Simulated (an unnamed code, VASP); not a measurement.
# AlP in two plane-wave programs, part 2 of 2

One calculation is typed for both programs; each brings its own data sets. How far apart do they land? The cell is taken from a series of runs on this material, whose earlier steps may have relaxed, scaled, displaced or heated it; both programs get it as it stands.

VASP 6.6.1 and the unnamed code.

So far: Set-up; the unnamed code: zone-centre phonons, PBE, pair 1; VASP: zone-centre phonons, PBE, pair 1.

### Step 3. VASP: zone-centre phonons, PBE, pair 1 (continued)

Level of this step: PBE; plane waves and PAW (Al, P) (VASP).

Numbers of over 12 decimals in the logs are rounded to 6 here.

From OUTCAR (step 3):

```text
ion  position               nearest neighbor table
   1  0.335  0.670  0.410-   2 2.24   2 2.24   2 2.25
   2  0.665  0.330  0.410-   1 2.24   1 2.24   1 2.25

  LATTYP: Found a base centered orthorhombic cell.
 ALAT       =     3.8210205436
 B/A-ratio  =     1.7856193893
 C/A-ratio  =     6.3857285564

 Subroutine GETGRP returns: Found  4 space group operations
 (whereof  2 operations were pure point group operations)

The static configuration has the point symmetry C_1h.
 The point group associated with its full space group is C_2v.

 Found     25 irreducible k-points:

   k-points           NKPTS =     25   k-points in BZ     NKDIM =     25   number of bands    NBANDS=     10

   dimension x,y,z NGX =    28 NGY =   30 NGZ =  180
   dimension x,y,z NGXF=    56 NGYF=   60 NGZF=  360

   ENCUT  =  500.0 eV  36.75 Ry    6.06 a.u.   6.97  7.13 44.49*2*pi/ulx,y,z

   NELECT =       8.0000    total number of electrons

 k-points in reciprocal lattice and weights: Automatic mesh
   0.00000000  0.00000000  0.00000000       0.012
   0.11111111  0.00000000  0.00000000       0.049
   0.22222222  0.00000000  0.00000000       0.049
   0.33333333  0.00000000  0.00000000       0.049
   0.44444444  0.00000000  0.00000000       0.049
   0.00000000  0.11111111  0.00000000       0.025
   0.11111111  0.11111111  0.00000000       0.049
   0.22222222  0.11111111  0.00000000       0.049
   0.33333333  0.11111111  0.00000000       0.049
[...]
0.00000000  0.44444444  0.00000000       0.025
   0.11111111  0.44444444  0.00000000       0.025

 average (electrostatic) potential at core
       1 -84.0075       2 -91.1383

  Total        1.8919342      0.9362524     -0.0052046      0.0000000      0.0000000      0.0000000
  in kB        9.5303563      4.7162417     -0.0262177      0.0000000      0.0000000      0.0000000
  external PRESSURE =       4.7401268 kB  Pullay stress =       0.0000000 kB

  energy-cutoff  :      500.00
  volume of cell :      318.06
      direct lattice vectors                 reciprocal lattice vectors
     3.821020544  0.000000000  0.000000000     0.261710187  0.146565493  0.000000000
    -1.910510272  3.411444185  0.000000000     0.000000000  0.293130987  0.000000000
     0.000000000  0.000000000 24.400000000     0.000000000  0.000000000  0.040983607

 POSITION                                       TOTAL-FORCE (eV/Angst)
 -----------------------------------------------------------------------------------
      0.00000      2.28712     10.00000         0.000000     -0.000578      0.000000
      1.91051      1.12433     10.00000         0.000000      0.000578      0.000000
 -----------------------------------------------------------------------------------
    total drift:                                0.000001      0.000084      0.000002

 Eigenvectors and eigenvalues of the dynamical matrix
 ----------------------------------------------------

   1 f  =   16.718605 THz   105.046092 2PiTHz  557.672626 cm-1    69.142562 meV
             X         Y         Z           dx          dy          dz
      0.000000  2.287118 10.000000     0.000000   -0.731033   -0.000000
      1.910510  1.124326 10.000000     0.000000    0.682342   -0.000000

   2 f  =   16.658094 THz   104.665889 2PiTHz  555.654195 cm-1    68.892309 meV
             X         Y         Z           dx          dy          dz
      0.000000  2.287118 10.000000    -0.731099    0.000000    0.000000
      1.910510  1.124326 10.000000     0.682271    0.000000    0.000000

   3 f  =    0.010053 THz     0.063164 2PiTHz    0.335327 cm-1     0.041575 meV
             X         Y         Z           dx          dy          dz
      0.000000  2.287118 10.000000     0.000000   -0.000000    0.678286
      1.910510  1.124326 10.000000     0.000000   -0.000000    0.734798

   4 f/i=    0.000666 THz     0.004185 2PiTHz    0.022218 cm-1     0.002755 meV
             X         Y         Z           dx          dy          dz
      0.000000  2.287118 10.000000     0.000000    0.682342    0.000000
      1.910510  1.124326 10.000000     0.000000    0.731033    0.000000

   5 f/i=    0.000950 THz     0.005972 2PiTHz    0.031703 cm-1     0.003931 meV
             X         Y         Z           dx          dy          dz
      0.000000  2.287118 10.000000     0.682271    0.000000    0.000000
      1.910510  1.124326 10.000000     0.731099    0.000000    0.000000

   6 f/i=    1.829620 THz    11.495842 2PiTHz   61.029557 cm-1     7.566697 meV
             X         Y         Z           dx          dy          dz
      0.000000  2.287118 10.000000     0.000000    0.000000    0.734798
      1.910510  1.124326 10.000000     0.000000    0.000000   -0.678286

 ELASTIC MODULI CONTR FROM IONIC RELAXATION (kBar)
 Direction    XX          YY          ZZ          XY          YZ          ZX
 --------------------------------------------------------------------------------
 XX         -62.0707     52.3773      0.0004      0.0000      0.0000      0.0000
 YY          52.3773    -44.1978     -0.0004     -0.0000      0.0000      0.0000
 ZZ           0.0004     -0.0004     -0.0000      0.0000      0.0000      0.0000
 XY           0.0000     -0.0000      0.0000    -62.1094      0.0000      0.0000
 YZ           0.0000      0.0000      0.0000      0.0000      0.0000      0.0000
 ZX           0.0000      0.0000      0.0000      0.0000      0.0000      0.0000
 --------------------------------------------------------------------------------
```

### Step 4. Differences

Known differences besides the potentials themselves: fixed occupations in the unnamed code, narrow Gaussian smearing in VASP; the unnamed code cuts the interaction across the vacuum, VASP repeats the sheet without a dipole correction; the cutoff is 420 eV in the unnamed code and 500 eV in VASP. Total energies have different zeros and are not compared.

Both answers:

```
                                              quantity  unnamed  VASP  difference
optical mode 1 (imaginary, printed as negative) (cm⁻¹)   -55.8  -61.0        +5.2
                                 optical mode 2 (cm⁻¹)   556.3  555.7     +0.11 %
                                 optical mode 3 (cm⁻¹)   558.4  557.7     +0.13 %
```

Modes are paired by rising frequency, not by their patterns, so a pair may set unlike modes beside each other; they are those without the splitting of longitudinal modes. Where the cell holds vacuum, a pressure given here is an average over it and none of the material.

### Step 5. The unnamed code: zone-centre phonons, PBE, pair 2

Second derivatives magnify differences that forces hide, and they need a tight electronic threshold.

The cell is taken from a series of runs on this material, whose earlier steps may have relaxed, scaled, displaced or heated it; both programs get it as it stands.

File input.yaml:

```yaml
crystal:
  lattice:
    - [3.9391964368, 0.0, 0.0]
    - [-1.9695982184, 3.3091008593, 0.0]
    - [0.0, 0.0, 24.4]
  atoms:
    - { symbol: Al, position: [0.3313319891, 0.6626639782, 0.4098360656] }
    - { symbol: P, position: [0.6686680109, 0.3373360218, 0.4098360656] }
  periodic: [true, true, false]
kpoints:
  mp_grid: { grid: [9, 9, 1] }
hamiltonian:
  xc: pbe
  pseudopotentials: { kind: paw, paw: { folder: soft_1 } }
scf:
  occupations: { method: fixed }
output:
  eigenvalues: true
phonons:
  method: dfpt
```

The run is started by

```sh
> dft run input.yaml --threads 4 --pin off --max-ram 16384MiB --backend cpu --events-out ev --progress --plain --runs-dir out
```

The log of the run:

```text
[...]
Crystal: 2 atoms, lattice volume = 318.059 Å³
Basis set: ecut = 420 eV, 6273 PW (Γ), exchange–correlation on 54×54×360 points (8 copies of the dense FFT grid, shifted against one another)
Bands: 8, of which v1, the nominal top of the filled ones, is band 4 counted from 1 (3 counted from 0)
Symmetry: 4 space group operations
k-points: 25 of 81 (irreducible under 2 space group operations, time reversal used)
[...]
E sigma→0 (E₀):  -1293.369148 eV
Fermi energy:    -5.356701 eV
[...]
--- Band table (eV; the first three rows and the last of 25) ---
[...]
° read free of the cell's end (the report's vacuum.weakly_bound_levels)
[...]
ASR residual: 1.532e-4 → 0.000e0 eV/Å²; symmetrization residual: 3.176e-6 eV/Å²
[...]
ASR residual per site (eV/Å²): 3.01e-5 1.53e-4
  Γ frequencies (cm⁻¹): -55.81 0.00 0.00 0.00 556.73 557.94
[...]
[key lines of the parts left out:]
SCF converged after 9 iterations
Free energy (F): -1293.369148 eV
```

The job ended after 8.7 s (4 threads of Arm Neoverse V2, shared host; peak memory 0.71 GiB).

### Step 6. VASP: zone-centre phonons, PBE, pair 2

The same cell, functional and mesh now go to VASP, with its own data sets.

File INCAR:

```
SYSTEM = AlP
PREC = Accurate
ENCUT = 500
EDIFF = 1E-08
NELM = 120
ISMEAR = 0
SIGMA = 0.01
LREAL = .FALSE.
ALGO = Normal
GGA = PE
NBANDS = 10
LORBIT = 11
LWAVE = .FALSE.
LCHARG = .FALSE.
ISIF = 2
IBRION = 8
LASPH = .TRUE.
GGA_COMPAT = .FALSE.
EFERMI = MIDGAP
NELMDL = -8
KPAR = 2
```

File POSCAR:

```
AlP
1.0
    3.9391964368      0.0000000000      0.0000000000
   -1.9695982184      3.3091008593      0.0000000000
    0.0000000000      0.0000000000     24.4000000000
Al P
1 1
Direct
    0.3313319891      0.6626639782      0.4098360656
    0.6686680109      0.3373360218      0.4098360656
```

File KPOINTS:

```
Automatic mesh
0
Gamma
9 9 1
0 0 0
```

PAW data sets: Al and P (PBE family, release 64).

The run is started by

```sh
> mpirun -np 2 vasp_std
```

The log of the run:

```text
[... set-up lines as in an earlier step ...]
 entering main loop
       N       E                     dE             d eps       ncg     rms          rms(c)
DAV:   1     0.427298589515E+02    0.42730E+02   -0.21624E+03   500   0.475E+02
DAV:   2    -0.465110716061E+01   -0.47381E+02   -0.43060E+02   708   0.817E+01
DAV:   3    -0.993277391971E+01   -0.52817E+01   -0.52733E+01   718   0.334E+01
DAV:   4    -0.100131538729E+02   -0.80380E-01   -0.80365E-01   814   0.526E+00
[...]
DAV:  26    -0.930330741468E+01   -0.20695E-07   -0.73325E-11   776   0.406E-05    0.197E-05
DAV:  27    -0.930330742492E+01   -0.10232E-07   -0.97468E-11   562   0.385E-05    0.214E-05
DAV:  28    -0.930330742548E+01   -0.56002E-09    0.49231E-11   750   0.106E-05
   1 F= -.93033074E+01 E0= -.93033074E+01  d E =0.000000E+00
 Linear response reoptimize wavefunctions to high precision
DAV:   1    -0.930330742534E+01    0.13063E-09    0.52161E-11   598   0.641E-06
DAV:   2    -0.930330742538E+01   -0.32060E-10    0.49097E-11   776   0.136E-06
 Linear response DOF=           6
 Linear response progress:
[...]
RMM:  13    -0.512115338340E-01   -0.15088E-07   -0.47718E-08  1054   0.393E-05    0.556E-06
RMM:  14    -0.512115155133E-01    0.18321E-07   -0.21225E-08  1069   0.283E-05    0.577E-06
RMM:  15    -0.512115162367E-01   -0.72333E-09   -0.26668E-08  1050   0.176E-05    0.303E-06
 first order change of Fermi-energy  -0.76302E+00
 force on displaced ion       2 direction 2 :  -0.000 -16.399   0.000
 Linear response progress:
  Degree of freedom:   6/  6
       N       E                     dE             d eps       ncg     rms          rms(c)
RMM:   1    -0.679219595072E-01   -0.67922E-01    0.54370E-02   952   0.140E+00
RMM:   2    -0.683099964846E-01   -0.38804E-03   -0.25029E-03   827   0.290E-01    0.560E-02
RMM:   3    -0.683749315523E-01   -0.64935E-04   -0.33118E-04   926   0.822E-02    0.372E-02
RMM:   4    -0.684274120457E-01   -0.52480E-04   -0.53806E-05   968   0.279E-02    0.228E-02
[...]
RMM:  14    -0.684002274253E-01   -0.95600E-07    0.13723E-08  1062   0.530E-05    0.670E-06
RMM:  15    -0.684001986105E-01    0.28815E-07    0.31912E-08  1049   0.303E-05    0.463E-06
RMM:  16    -0.684001989683E-01   -0.35772E-09    0.34829E-08  1024   0.141E-05    0.195E-06
 first order change of Fermi-energy  -0.25241E-04
 force on displaced ion       2 direction 3 :   0.000  -0.000   0.195
 Linear response finished
```

From OUTCAR (step 6):

```text
  Total        0.9595363      1.8674717     -0.0051744      0.0000000      0.0000000      0.0000000
  in kB        4.8335310      9.4071300     -0.0260651      0.0000000      0.0000000      0.0000000
  external PRESSURE =       4.7381986 kB  Pullay stress =       0.0000000 kB

 POSITION                                       TOTAL-FORCE (eV/Angst)
 -----------------------------------------------------------------------------------
      0.00000      2.19282     10.00000         0.000000     -0.000064      0.000000
      1.96960      1.11628     10.00000        -0.000000      0.000064      0.000000
 -----------------------------------------------------------------------------------
    total drift:                               -0.000001     -0.000113      0.000002

[... 1 part as in an earlier step ...]

[... 1 further part left out ...]
```

### Step 7. Comparison

Both answers:

```
                                              quantity  unnamed  VASP  difference
optical mode 1 (imaginary, printed as negative) (cm⁻¹)   -55.8  -60.9        +5.1
                                 optical mode 2 (cm⁻¹)   556.7  556.1     +0.11 %
                                 optical mode 3 (cm⁻¹)   557.9  557.2     +0.13 %
```

Modes are paired by rising frequency, not by their patterns, so a pair may set unlike modes beside each other; they are those without the splitting of longitudinal modes. Where the cell holds vacuum, a pressure given here is an average over it and none of the material.

### Step 8. The unnamed code: zone-centre phonons, PBE, pair 3

Second derivatives magnify differences that forces hide, and they need a tight electronic threshold.

The cell is taken from a series of runs on this material, whose earlier steps may have relaxed, scaled, displaced or heated it; both programs get it as it stands.

input.yaml, the sections that differ from step 5:

```yaml
crystal:
  lattice:
    - [3.860412508, 0.0, 0.0]
    - [-1.930206254, 3.4114441847, 0.0]
    - [0.0, 0.0, 24.4]
  atoms:
    - { symbol: Al, position: [0.3345600682, 0.6691201363, 0.4098360656] }
    - { symbol: P, position: [0.6654399318, 0.3308798637, 0.4098360656] }
  periodic: [true, true, false]
# kpoints, hamiltonian, scf, output, phonons: as in step 5
```

The run is started by

```sh
> dft run input.yaml --threads 4 --pin off --max-ram 16384MiB --backend cpu --events-out ev --progress --plain --runs-dir out
```

The log of the run:

```text
[...]
Crystal: 2 atoms, lattice volume = 321.338 Å³
Basis set: ecut = 420 eV, 6373 PW (Γ), exchange–correlation on 54×54×360 points (8 copies of the dense FFT grid, shifted against one another)
Bands: 8, of which v1, the nominal top of the filled ones, is band 4 counted from 1 (3 counted from 0)
Symmetry: 4 space group operations
k-points: 25 of 81 (irreducible under 2 space group operations, time reversal used)
[...]
E sigma→0 (E₀):  -1293.385211 eV
Fermi energy:    -5.355203 eV
[...]
--- Band table (eV; the first three rows and the last of 25) ---
[...]
° read free of the cell's end (the report's vacuum.weakly_bound_levels)
[...]
ASR residual: 2.867e-4 → 0.000e0 eV/Å²; symmetrization residual: 2.931e-6 eV/Å²
[...]
ASR residual per site (eV/Å²): 7.20e-5 2.87e-4
  Γ frequencies (cm⁻¹): -29.85 0.00 0.00 0.00 545.95 546.35
[...]
[key lines of the parts left out:]
SCF converged after 9 iterations
Free energy (F): -1293.385211 eV
```

The job ended after 9 s (4 threads of Arm Neoverse V2, shared host; peak memory 0.7 GiB).

### Step 9. VASP: zone-centre phonons, PBE, pair 3

The same cell, functional and mesh now go to VASP, with its own data sets.

INCAR is that of step 6.

File POSCAR:

```
AlP
1.0
    3.8604125080      0.0000000000      0.0000000000
   -1.9302062540      3.4114441847      0.0000000000
    0.0000000000      0.0000000000     24.4000000000
Al P
1 1
Direct
    0.3345600682      0.6691201363      0.4098360656
    0.6654399319      0.3308798637      0.4098360656
```

KPOINTS is that of step 6.

The run is started by

```sh
> mpirun -np 2 vasp_std
```

The log of the run:

```text
[... set-up lines as in an earlier step ...]
 entering main loop
       N       E                     dE             d eps       ncg     rms          rms(c)
DAV:   1     0.455114735678E+02    0.45511E+02   -0.21604E+03   500   0.475E+02
DAV:   2    -0.416094828067E+01   -0.49672E+02   -0.43662E+02   704   0.775E+01
DAV:   3    -0.990177408654E+01   -0.57408E+01   -0.57341E+01   714   0.345E+01
DAV:   4    -0.100147831070E+02   -0.11301E+00   -0.11295E+00   786   0.601E+00
[...]
DAV:  26    -0.931916308795E+01   -0.15790E-07   -0.51344E-11   760   0.364E-05    0.202E-05
DAV:  27    -0.931916309801E+01   -0.10056E-07   -0.96280E-11   602   0.358E-05    0.990E-06
DAV:  28    -0.931916309813E+01   -0.12039E-09    0.57198E-11   708   0.521E-06
   1 F= -.93191631E+01 E0= -.93191631E+01  d E =0.000000E+00
 Linear response reoptimize wavefunctions to high precision
DAV:   1    -0.931916309805E+01    0.82423E-10    0.52540E-11   634   0.732E-06
 Linear response DOF=           6
 Linear response progress:
  Degree of freedom:   1/  6
[...]
RMM:  12    -0.515433070874E-01    0.30503E-07    0.33778E-08  1017   0.289E-05    0.939E-06
RMM:  13    -0.515432886319E-01    0.18455E-07   -0.72665E-09  1044   0.322E-05    0.868E-06
RMM:  14    -0.515432885075E-01    0.12443E-09    0.13642E-08  1053   0.244E-05    0.670E-06
 first order change of Fermi-energy   0.40924E+00
 force on displaced ion       2 direction 2 :  -0.000 -15.791   0.000
 Linear response progress:
  Degree of freedom:   6/  6
       N       E                     dE             d eps       ncg     rms          rms(c)
RMM:   1    -0.676053210622E-01   -0.67605E-01    0.54158E-02   948   0.140E+00
RMM:   2    -0.679895242257E-01   -0.38420E-03   -0.25030E-03   826   0.290E-01    0.549E-02
RMM:   3    -0.680574324271E-01   -0.67908E-04   -0.32344E-04   928   0.817E-02    0.366E-02
RMM:   4    -0.681094515994E-01   -0.52019E-04   -0.52730E-05   964   0.276E-02    0.225E-02
[...]
RMM:  14    -0.680841330714E-01   -0.95437E-07   -0.23591E-09  1060   0.644E-05    0.572E-06
RMM:  15    -0.680841009182E-01    0.32153E-07   -0.19443E-09  1059   0.396E-05    0.495E-06
RMM:  16    -0.680841042516E-01   -0.33334E-08    0.24496E-09  1032   0.271E-05    0.148E-06
 first order change of Fermi-energy  -0.21595E-04
 force on displaced ion       2 direction 3 :   0.000  -0.000   0.077
 Linear response finished
```

Hardware: 2 MPI ranks of Intel Xeon Platinum 8488C (Sapphire Rapids), shared host.

OUTCAR, selected parts (step 9):

```text
  Total        1.2406129      0.5962648     -0.0051787      0.0000000      0.0000000      0.0000000
  in kB        6.1856459      2.9729525     -0.0258206      0.0000000      0.0000000      0.0000000
  external PRESSURE =       3.0442593 kB  Pullay stress =       0.0000000 kB

 POSITION                                       TOTAL-FORCE (eV/Angst)
 -----------------------------------------------------------------------------------
      0.00000      2.28267     10.00000        -0.000000     -0.000540      0.000000
      1.93021      1.12878     10.00000         0.000000      0.000540      0.000000
 -----------------------------------------------------------------------------------
    total drift:                                0.000002     -0.000011      0.000002

[... 1 part as in an earlier step ...]

[... 1 further part left out ...]
```

### Step 10. Differences

Both answers:

```
                                              quantity  unnamed  VASP  difference
optical mode 1 (imaginary, printed as negative) (cm⁻¹)   -29.9  -38.7        +8.9
                                 optical mode 2 (cm⁻¹)   546.0  545.3     +0.12 %
                                 optical mode 3 (cm⁻¹)   546.4  545.6     +0.13 %
```

Modes are paired by rising frequency, not by their patterns, so a pair may set unlike modes beside each other; they are those without the splitting of longitudinal modes. Where the cell holds vacuum, a pressure given here is an average over it and none of the material.

### Step 11. Outcome

```
r.m.s. difference of the optical zone-centre modes, each program's sorted by frequency (zone-centre phonons, PBE, pair 1) : 3.1 cm⁻¹
r.m.s. difference of the optical zone-centre modes, each program's sorted by frequency (zone-centre phonons, PBE, pair 2) : 3.0 cm⁻¹
r.m.s. difference of the optical zone-centre modes, each program's sorted by frequency (zone-centre phonons, PBE, pair 3) : 5.2 cm⁻¹
```

**Reading.** The r.m.s. difference of the optical zone-centre modes, each program's sorted by frequency is 3.1 cm⁻¹ (zone-centre phonons, PBE, pair 1). What causes the difference of the zone-centre phonons, PBE, pair 3 pair stays open here. 3 further pairs of this series are not shown here. How closely two codes agree says nothing of how well the functional describes the real material.

[Lines on the potential files, build, host, timing and source positions are cut from VASP's logs without a mark.]

[Logs are printed without paths, hosts, clocks, repeated set-up lines and the standing remarks that a program may print on its own settings, such as how far it seeks lower states.]

[Hosts, paths, dates, database ids (printed as entryN), source tags and the programs' standing remarks are cut or masked in the printed files.]

[VASP runs that did not converge can be left out without a line of their own.]
